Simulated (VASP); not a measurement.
A cell of PbS (rock salt) near equilibrium:

```yaml
crystal:
  lattice:
    - [0.00000, 3.00191, 3.00191]
    - [3.00191, 0.00000, 3.00191]
    - [3.00191, 3.00191, 0.00000]
  atoms:
    - { symbol: Pb, position: [0.00000, 0.00000, 0.00000] }
    - { symbol: S, position: [0.50000, 0.50000, 0.50000] }
```

Method: PBE GGA, VASP's PBE PAW potentials (set 64) (plane waves; VASP).

Unless said otherwise, spin-orbit coupling is left out, though it shifts the bands of the heavy elements here.

```json
[
 {"run": "as it is", "ΔE (meV/atom)": "0.0", "σxx": "0.08", "σyy": "0.08", "σzz": "0.08", "largest shear component, with its sign (GPa)": "0.00", "gap (eV)": "0.49"},
 {"run": "after one change", "ΔE (meV/atom)": "0.0", "σxx": "0.08", "σyy": "0.08", "σzz": "0.08", "largest shear component, with its sign (GPa)": "-0.10", "gap (eV)": "0.47"}
]
```
Stress is in GPa, positive when the cell is compressed; gaps are those on the k-mesh, and 0.00 means metallic.

Task: Which change was made?
(A) shear strain γ_yz = +0.5 %
(B) uniaxial strain of -1.0 % along y
(C) isotropic strain of -0.5 %
(D) biaxial strain of -1.5 % in the yz plane

Result: A, shear strain γ_yz = +0.5 %

The compound is PbS in the rock salt structure.
